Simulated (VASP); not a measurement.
Level of theory: rev-vdW-DF2, VASP's PBE PAW potentials (set 64) (plane waves; VASP).

VASP input:

**POSCAR**
```
MgSe
1
    0.0000000000     2.7380536391     2.7380536391
    2.7380536391     0.0000000000     2.7380536391
    2.7380536391     2.7380536391     0.0000000000
Mg Se
1 1
Direct
  0.0000000000   0.0000000000   0.0000000000
  0.5000000000   0.5000000000   0.5000000000
```

### KPOINTS
```
k-points along high-symmetry lines
15
Line-mode
Reciprocal
  0.000000   0.000000   0.000000 ! GAMMA
  0.500000  -0.000000   0.500000 ! X

  0.500000  -0.000000   0.500000 ! X
  0.625000   0.250000   0.625000 ! U

  0.375000   0.375000   0.750000 ! K
  0.000000   0.000000   0.000000 ! GAMMA

  0.000000   0.000000   0.000000 ! GAMMA
  0.500000   0.500000   0.500000 ! L

  0.500000   0.500000   0.500000 ! L
  0.500000   0.250000   0.750000 ! W

  0.500000   0.250000   0.750000 ! W
  0.500000  -0.000000   0.500000 ! X
```

INCAR:
```
SYSTEM  =  MgSe
PREC  =  Accurate; ENCUT  =  520; LREAL  =  .FALSE.
LASPH  =  .TRUE.; ICHARG  =  11
EDIFF  =  1E-7; NELM  =  100; ALGO  =  Normal
LMAXMIX  =  4
ISMEAR  =  0; SIGMA  =  0.05
GGA  =  MK; LUSE_VDW  =  .TRUE.; AGGAC  =  0.0
PARAM1  =  0.1234568; PARAM2  =  0.7114; ZAB_VDW  =  -1.8867
LWAVE  =  .FALSE.; LCHARG  =  .FALSE.; LORBIT  =  11
```

POTCAR, in this order: Mg Se (PBE.64 set). Program: vasp_std. Read from the step before: CHGCAR.

What VASP printed:

### OSZICAR
```
       N       E                     dE             d eps       ncg     rms          rms(c)
DAV:   1     0.254576233887E+02    0.25458E+02   -0.35583E+03  1472   0.793E+02
DAV:   2    -0.295827855596E+01   -0.28416E+02   -0.26804E+02  1904   0.944E+01
DAV:   3    -0.391660920895E+01   -0.95833E+00   -0.95833E+00  1720   0.240E+01
DAV:   4    -0.391986913921E+01   -0.32599E-02   -0.32599E-02  2424   0.159E+00
DAV:   5    -0.391987195233E+01   -0.28131E-05   -0.28131E-05  1736   0.325E-02
DAV:   6    -0.391987198475E+01   -0.32420E-07   -0.32418E-07  2368   0.253E-03
   1 F= -.39198720E+01 E0= -.39198720E+01  d E =-.995752E-13
```

**OUTCAR**
```
 val. band max:        3.0474213776   @ k =   0.0000   0.0000   0.0000

 cond. band min:       4.8276244840   @ k =   0.5000   0.0000   0.5000



 k-point     1 :       0.0000    0.0000    0.0000
  band No.  band energies     occupation
      1      -9.8227      2.00000
      2       3.0474      2.00000
      3       3.0474      2.00000
      4       3.0474      2.00000
      5       5.5576      0.00000
      6      10.4921      0.00000
      7      10.4921      0.00000
      8      10.4921      0.00000

 k-point     2 :       0.0357    0.0000    0.0357
  band No.  band energies     occupation
      1      -9.8084      2.00000
      2       2.9010      2.00000
      3       3.0159      2.00000
      4       3.0159      2.00000
      5       5.7246      0.00000
      6      10.3828      0.00000
      7      10.5510      0.00000
      8      10.5510      0.00000

 k-point     3 :       0.0714    0.0000    0.0714
  band No.  band energies     occupation
      1      -9.7657      2.00000
      2       2.5459      2.00000
      3       2.9254      2.00000
      4       2.9254      2.00000
      5       6.1374      0.00000
      6      10.1015      0.00000
      7      10.7222      0.00000
      8      10.7222      0.00000

 k-point     4 :       0.1071    0.0000    0.1071
  band No.  band energies     occupation
      1      -9.6959      2.00000
      2       2.1032      2.00000
      3       2.7867      2.00000
      4       2.7867      2.00000
      5       6.6586      0.00000
      6       9.7320      0.00000
      7      10.9641      0.00000
      8      10.9905      0.00000

 k-point     5 :       0.1429    0.0000    0.1429
  band No.  band energies     occupation
      1      -9.6010      2.00000
      2       1.6388      2.00000
      3       2.6143      2.00000
      4       2.6143      2.00000
      5       7.1743      0.00000
      6       9.3347      0.00000
      7      10.2821      0.00000
      8      11.3349      0.00000
...
```

The density is held fixed in this step, so its total energy and stress have no physical meaning.

The compound is MgSe in the rock salt structure. It was relaxed first.
